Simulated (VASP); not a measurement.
# SrBRh: a set of VASP runs, part 3 of 4

How do the results for SrBRh move with the method? The cell is generated by rule, not measured, and may not be a known phase.

VASP 6.6.1, plane waves and PAW; the level of theory is named at each step.

Still holding for the runs below: The k-mesh is coarse for a metal.

So far, pressure (GPa): step 2 (relaxation of the start cell) -0.00387; step 3 (second relaxation) 0.00947; step 4 (reference run) 0.0108.

## (5) Self-consistent run (revPBE + U, cell compressed)

This step: revPBE, DFT+U (Rh d 1 eV); plane waves and PAW (Sr_sv, B, Rh_pv); invented cell (VASP 6.6.1).

A single point gives energy, forces and stress at these settings. revPBE by itself binds more weakly than PBE and expands cells; dispersion terms fitted to it are the larger for that. A Hubbard U penalises fractional filling of the localised shell, which semilocal functionals favour.

The input, INCAR:

```
SYSTEM = SrBRh
PREC = Accurate
ENCUT = 420
EDIFF = 1E-06
NELM = 100
ISMEAR = -5
SIGMA = 0.05
LREAL = .FALSE.
ALGO = Normal
GGA = RE
LDAU = .TRUE.
LDAUTYPE = 1
LDAUL = -1 -1 2
LDAUU = 0 0 1
LDAUJ = 0 0 1
LDAUPRINT = 1
LASPH = .TRUE.
LMAXMIX = 4
LORBIT = 11
LWAVE = .FALSE.
LCHARG = .FALSE.
ISIF = 2
```

The input, POSCAR:

```
SrBRh
1.0
    3.5172180234     -0.0000000009      0.0000000000
   -1.7586090182      3.0460001655      0.0000000000
    0.0000000000      0.0000000000      5.4315424488
Sr B Rh
1 1 1
Direct
    0.0000000000      0.0000000000      0.5000000000
    0.0000000000      0.0000000000      0.0000000000
    0.6666666700      0.3333333300      0.0000000000
```

The input, KPOINTS:

```
Automatic mesh
0
Gamma
9 9 5
0 0 0
```

PAW data sets: Sr_sv, B and Rh_pv (PBE family, release 64).

Command:

```console
> mpirun -np 1 vasp_std
```

Log:

```text
[banner, memory and clock lines left out]
running    1 mpi-ranks, on    1 nodes
 distrk:  each k-point on    1 cores,    1 groups
 distr:  one band on    1 cores,    1 groups

 POSCAR found type information on POSCAR SrB Rh
 POSCAR found :  3 types and       3 ions
|                                                                             |
|               ----> ADVICE to this user running VASP <----                  |
|                                                                             |
|     You enforced a specific xc type in the INCAR file but a different       |
|     [... a line on the potential file left out ...]
|     I HOPE YOU KNOW WHAT YOU ARE DOING!                                     |
|                                                                             |

 LDA part: xc-table for (Slater+PW92), standard interpolation
 POSCAR, INCAR and KPOINTS ok, starting setup
 FFT: planning ... GRIDC
 FFT: planning ... GRID_SOFT
 FFT: planning ... GRID
 WAVECAR not read
 entering main loop
       N       E                     dE             d eps       ncg     rms          rms(c)
DAV:   1     0.185919775152E+03    0.18592E+03   -0.14930E+04  1344   0.131E+03
DAV:   2    -0.693632312504E+01   -0.19286E+03   -0.18945E+03  1436   0.359E+02
DAV:   3    -0.162108612037E+02   -0.92745E+01   -0.91482E+01  2270   0.665E+01
DAV:   4    -0.163785704463E+02   -0.16771E+00   -0.16695E+00  1568   0.672E+00
DAV:   5    -0.163827630397E+02   -0.41926E-02   -0.42142E-02  1914   0.863E-01    0.240E+01
DAV:   6    -0.152084083463E+02    0.11744E+01   -0.19180E+01  1348   0.284E+01    0.104E+01
DAV:   7    -0.147510789512E+02    0.45733E+00   -0.91013E+00  1520   0.195E+01    0.120E+01
DAV:   8    -0.145520194160E+02    0.19906E+00   -0.10341E+00  1490   0.590E+00    0.481E+00
DAV:   9    -0.145435222247E+02    0.84972E-02   -0.93321E-02  1484   0.232E+00    0.478E-01
DAV:  10    -0.145429784095E+02    0.54382E-03   -0.37098E-03  1526   0.430E-01    0.200E-01
DAV:  11    -0.145431474111E+02   -0.16900E-03   -0.32518E-04  1448   0.124E-01    0.323E-02
DAV:  12    -0.145431604455E+02   -0.13034E-04   -0.48681E-05  1700   0.501E-02    0.152E-02
DAV:  13    -0.145431492412E+02    0.11204E-04   -0.10287E-05  1400   0.244E-02    0.534E-03
DAV:  14    -0.145431496502E+02   -0.40897E-06   -0.43127E-07   870   0.518E-03
   1 F= -.14543150E+02 E0= -.14543150E+02  d E =0.000000E+00
|                                                                             |
|           W    W    AA    RRRRR   N    N  II  N    N   GGGG   !!!           |
|           W    W   A  A   R    R  NN   N  II  NN   N  G    G  !!!           |
|           W    W  A    A  R    R  N N  N  II  N N  N  G       !!!           |
|           W WW W  AAAAAA  RRRRR   N  N N  II  N  N N  G  GGG   !            |
|           WW  WW  A    A  R   R   N   NN  II  N   NN  G    G                |
|           W    W  A    A  R    R  N    N  II  N    N   GGGG   !!!           |
|                                                                             |
|     Tetrahedron method does not include variations of the Fermi             |
|     occupations, so forces and stress will be inaccurate. We suggest        |
|     using a different smearing scheme ISMEAR = 1 or 2 for metals in         |
|     relaxations.                                                            |
|                                                                             |
```

It took 24 s on 1 MPI rank of Intel Xeon Platinum 8375C at 2.90GHz (Ice Lake), shared host; peak memory 0.17 GiB.

OUTCAR, selected parts (step 5):

```text
   ENCUT  =  420.0 eV  30.87 Ry    5.56 a.u.   5.88  5.88  9.08*2*pi/ulx,y,z

   NELECT =      28.0000    total number of electrons

atom =   3  type =  3  l = 2

 onsite density matrix

spin component  1

  0.6969 -0.0000  0.0000 -0.0000  0.0000
 -0.0000  0.7523  0.0000 -0.0000  0.0000
  0.0000  0.0000  0.7527 -0.0000  0.0000
 -0.0000 -0.0000 -0.0000  0.7523 -0.0000
  0.0000  0.0000  0.0000 -0.0000  0.6969

spin component  2

 occupancies and eigenvectors

  o =  0.6969  v =  0.9210  0.0000 -0.0000  0.0000  0.3894  0.0000  0.0000  0.0000  0.0000  0.0000      0.0000  0.0000  0.0000  0.0000  0.0000  0.0000  0.0000  0.0000  0.0000  0.0000
  o =  0.6969  v =  0.0000  0.0000  0.0000  0.0000  0.0000  0.9210  0.0000 -0.0000  0.0000  0.3894      0.0000  0.0000  0.0000  0.0000  0.0000  0.0000  0.0000  0.0000  0.0000  0.0000
  o =  0.6969  v =  0.3894 -0.0000  0.0000 -0.0000 -0.9210  0.0000  0.0000  0.0000  0.0000  0.0000      0.0000  0.0000  0.0000  0.0000  0.0000  0.0000  0.0000  0.0000  0.0000  0.0000
  o =  0.6969  v =  0.0000  0.0000  0.0000  0.0000  0.0000  0.3894 -0.0000  0.0000 -0.0000 -0.9210      0.0000  0.0000  0.0000  0.0000  0.0000  0.0000  0.0000  0.0000  0.0000  0.0000
  o =  0.7523  v = -0.0000  0.4216 -0.0000  0.9068 -0.0000  0.0000  0.0000  0.0000  0.0000  0.0000      0.0000  0.0000  0.0000  0.0000  0.0000  0.0000  0.0000  0.0000  0.0000  0.0000
  o =  0.7523  v =  0.0000  0.0000  0.0000  0.0000  0.0000 -0.0000  0.4216 -0.0000  0.9068 -0.0000      0.0000  0.0000  0.0000  0.0000  0.0000  0.0000  0.0000  0.0000  0.0000  0.0000
  o =  0.7523  v =  0.0000 -0.9068  0.0000  0.4216  0.0000  0.0000  0.0000  0.0000  0.0000  0.0000      0.0000  0.0000  0.0000  0.0000  0.0000  0.0000  0.0000  0.0000  0.0000  0.0000
  o =  0.7523  v =  0.0000  0.0000  0.0000  0.0000  0.0000  0.0000 -0.9068  0.0000  0.4216  0.0000      0.0000  0.0000  0.0000  0.0000  0.0000  0.0000  0.0000  0.0000  0.0000  0.0000
  o =  0.7527  v =  0.0000  0.0000  0.0000  0.0000  0.0000 -0.0000 -0.0000 -1.0000  0.0000 -0.0000      0.0000  0.0000  0.0000  0.0000  0.0000  0.0000  0.0000  0.0000  0.0000  0.0000
  o =  0.7527  v = -0.0000 -0.0000 -1.0000  0.0000 -0.0000  0.0000  0.0000  0.0000  0.0000  0.0000      0.0000  0.0000  0.0000  0.0000  0.0000  0.0000  0.0000  0.0000  0.0000  0.0000

 E-fermi :   5.4188

 k-point     1 :       0.0000    0.0000    0.0000
  band No.  band energies     occupation
    ...
     11       1.9322      2.00000
     12       3.5353      2.00000
     13       3.5353      2.00000
     14       4.2285      2.00000
     15       5.4086      0.50370
     16       8.5609      0.00000
     17       8.5609      0.00000
     18      11.2730      0.00000

 k-point     2 :       0.1111    0.0000    0.0000
  band No.  band energies     occupation
    ...
     10       0.7283      2.00000
     11       2.1120      2.00000
     12       3.0506      2.00000
     13       3.4963      2.00000
     14       4.7621      2.00000
     15       5.6078     -0.04529
     16       8.1079      0.00000
     17       8.8468      0.00000
     18      10.0918      0.00000

  Total        2.1421263      2.1421263      1.4524672     -0.0000000      0.0000000      0.0000000
  in kB       58.9797965     58.9797968     39.9912091     -0.0000001      0.0000000      0.0000000
  external PRESSURE =      52.6502675 kB  Pullay stress =       0.0000000 kB

 POSITION                                       TOTAL-FORCE (eV/Angst)
 -----------------------------------------------------------------------------------
      0.00000      0.00000      2.71577        -0.000000     -0.000000      0.000000
      0.00000      0.00000      0.00000        -0.000000      0.000000      0.000000
      1.75861      1.01533      0.00000         0.000000     -0.000000      0.000000
 -----------------------------------------------------------------------------------
    total drift:                               -0.000025      0.000015      0.000000

  FREE ENERGIE OF THE ION-ELECTRON SYSTEM (eV)
  ---------------------------------------------------
  free  energy   TOTEN  =       -14.5431496502 eV

  energy  without entropy=      -14.5431496502  energy(sigma->0) =      -14.54314965

[... 2 parts as in an earlier step ...]

[... 13 further parts left out ...]
```

A U on the itinerant d states of such a compound is hard to justify; it moves the bands at the Fermi level. The PAW data sets were made with PBE, which is usual practice but a small mismatch for other functionals. With tetrahedra the forces and stress of a metal are not exact derivatives of the energy.

This step gave:

* free energy (TOTEN): -14.54 eV
* Fermi energy: 5.419 eV
* pressure: 5.265 GPa

The pressure is 5.27 GPa and the largest force 0.000 eV/Å, so the cell is not at a minimum at these settings.

## (6) Relaxing cell and atoms (PBE + D3, through ASE), changed input

This step: PBE with D3; plane waves and PAW (Sr_sv, B, Rh_pv); invented cell (VASP 6.6.1).

The start need not lie at this functional's minimum. ISIF = 3 frees volume, shape and positions, and EDIFFG sets the threshold on forces and stress at which the search stops. A dispersion term adds the long-range attraction that semilocal functionals lack. D3 makes the C6 coefficients depend on coordination; zero damping switches the term off at short range. Some settings are moved from the usual, to see what they do.

The input, run.py:

```python
import numpy as np
from ase.calculators.vasp import Vasp
from ase.io import read

atoms = read('SrBRh.xyz')

calc = Vasp(
    xc='pbe',
    pp='PBE',
    prec='Accurate',
    encut=420,
    ediff=1e-06,
    nelm=100,
    ismear=0,
    sigma=0.1,
    lreal=False,
    algo='Normal',
    ivdw=11,
    lorbit=11,
    lwave=False,
    lcharg=False,
    ibrion=2,
    nsw=60,
    isif=3,
    ediffg=-0.01,
    pstress=200,
    nbands=38,
    pp_version='64',
    setups={'Sr': '_sv', 'B': '', 'Rh': '_pv'},
    kpts=(9, 9, 5),
    gamma=True,
    txt='vasp.out',
)
atoms.calc = calc

print("energy (eV):", round(atoms.get_potential_energy(), 6))
print("Fermi level (eV):", round(calc.get_fermi_level(), 4))
print("forces (eV/A):")
print(np.round(atoms.get_forces(), 4))
print("stress (GPa, Voigt, tension positive):", np.round(atoms.get_stress() * 160.21766, 3))
print("cell (A, degrees):", np.round(atoms.cell.cellpar(), 4))
print("volume (A^3):", round(atoms.get_volume(), 4))
print("positions:")
print(np.round(atoms.get_scaled_positions(), 5))
```

The input, SrBRh.xyz:

```xyz
3
Lattice="3.5654050801 -0.0000000009 0.0000000000 -1.7827025467 3.0877313809 0.0000000000 0.0000000000 0.0000000000 5.5059563869" Properties=species:S:1:pos:R:3 pbc="T T T"
Sr     0.0000000000      0.0000000000      2.7529781934
B      0.0000000000      0.0000000000      0.0000000000
Rh     1.7827025557      1.0292437827      0.0000000000
```

Command:

```console
> export ASE_VASP_COMMAND="mpirun -np 1 vasp_std"
> python run.py
```

Log:

```text
energy (eV): -15.975742
Fermi level (eV): 6.7053
forces (eV/A):
[[ 0. -0.  0.]
 [-0. -0.  0.]
 [ 0.  0.  0.]]
stress (GPa, Voigt, tension positive): [-20.051 -20.051 -19.933  -0.      0.      0.   ]
cell (A, degrees): [  3.3611   3.3611   5.0931  90.      90.     120.    ]
volume (A^3): 49.8282
positions:
[[0.      0.      0.5    ]
 [0.      0.      0.     ]
 [0.66667 0.33333 0.     ]]
```

Elapsed: 4.8 min, on 1 MPI rank; peak memory 0.21 GiB.

ASE turned this into the INCAR:

```
ENCUT = 420.000000
PSTRESS = 200.000000
SIGMA = 0.100000
EDIFF = 1.00e-06
EDIFFG = -1.00e-02
ALGO = Normal
GGA = PE
PREC = Accurate
IBRION = 2
ISIF = 3
ISMEAR = 0
LORBIT = 11
NBANDS = 38
NELM = 100
NSW = 60
IVDW = 11
LCHARG = .FALSE.
LWAVE = .FALSE.
LREAL = .FALSE.
```

The KPOINTS that ASE wrote:

```
KPOINTS created by Atomic Simulation Environment
0
Gamma
9 9 5
0 0 0
```

(Continued in part 4 of 4.)

[Lines on the potential files, build, host, timing and source positions are cut from VASP's logs without a mark.]

[Logs are printed without paths, hosts, clocks, repeated set-up lines and the standing remarks that a program may print on its own settings, such as how far it seeks lower states.]

[Hosts, paths, dates, database ids (printed as entryN), source tags and the programs' standing remarks are cut or masked in the printed files.]

[A measured line is paired with the nearest computed mode of its activity, which favours agreement.]

[In band tables of VASP the shares of atoms and orbitals are scaled to a sum of 1 inside the atoms' spheres.]
